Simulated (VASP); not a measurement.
Set up this calculation in VASP 6.6.1, as the native input.

| Quantity | Value |
| --- | --- |
| Task | density of states |
| Functional | PBE |
| Potentials or basis | VASP PAW PBE potentials, release 64 (Ga_d, Sn_d, Se) |
| Cutoff | 520 eV |
| k mesh | 10 × 10 × 6 |
| Occupations | gaussian, width 0.1 eV |
| Spin | no spin polarisation |
| k mesh for the DOS | 15 × 15 × 9 |
| Occupations for the DOS | tetrahedron |
| Further INCAR settings | ALGO = Normal; EDIFF = 1e-06; NBANDS = 31 |

The system is Ga2SnSe.

```
Ga Sn Se
1.0
     4.39901    0.00000    0.00000
    -2.19950    3.80965    0.00000
     0.00000    0.00000    6.93680
Ga Sn Se
2 1 1
Direct
  0.00000 0.00000 0.00527
  0.33333 0.66667 0.48689
  0.00000 0.00000 0.39403
  0.33333 0.66667 0.86378
```

The cell was built by a generator and needn't be a form met in nature.

One way to write it, as run:

POSCAR

```
Ga2SnSe
1.0
    4.3990070000      0.0000000000      0.0000000000
   -2.1995030000      3.8096520000      0.0000000000
    0.0000000000      0.0000000000      6.9368000000
Ga Sn Se
2 1 1
Direct
    0.0000000000      0.0000000000      0.0052730000
    0.3333330000      0.6666670000      0.4868860000
    0.0000000000      0.0000000000      0.3940250000
    0.3333330000      0.6666670000      0.8637800000
```

INCAR.step1

```
ALGO = Normal
EDIFF = 1E-6
ENCUT = 520
GGA = PE
ISIF = 2
ISMEAR = 0
KPAR = 4
LASPH = T
LCHARG = T
LREAL = F
LWAVE = F
NBANDS = 31
NELM = 60
PREC = Accurate
SIGMA = 0.1
```

KPOINTS.step1

```
k-points
0
Gamma
  10 10 6
```

INCAR.step2

```
ALGO = Normal
EDIFF = 1E-6
ENCUT = 520
GGA = PE
ICHARG = 11
ISIF = 2
ISMEAR = -5
KPAR = 4
LASPH = T
LCHARG = F
LORBIT = 11
LREAL = F
LWAVE = F
NBANDS = 31
NEDOS = 2001
NELM = 60
PREC = Accurate
SIGMA = 0.1
```

KPOINTS.step2

```
k-points
0
Gamma
  15 15 9
```

Potentials or basis: VASP PAW PBE potentials, release 64 (Ga_d, Sn_d, Se).

Run with:

```sh
$ cat potpaw_PBE.64/Ga_d/POTCAR potpaw_PBE.64/Sn_d/POTCAR potpaw_PBE.64/Se/POTCAR > POTCAR
$ cp INCAR.step1 INCAR
$ cp KPOINTS.step1 KPOINTS
$ mpirun -np 4 vasp_std > vasp.out
$ cp INCAR.step2 INCAR
$ cp KPOINTS.step2 KPOINTS
$ mpirun -np 4 vasp_std > vasp.out
```

It gave:

```yaml
Valence_electrons_inside_the_program's_atomic_spheres: Ga 11.44, 11.63; Sn 12.39; Se 3.78
```

It took 5.1 min on 4 MPI ranks on Intel(R) Xeon(R) Platinum 8375C CPU @ 2.90GHz (Ice Lake), on a shared host, peak memory 0.78 GiB a rank.
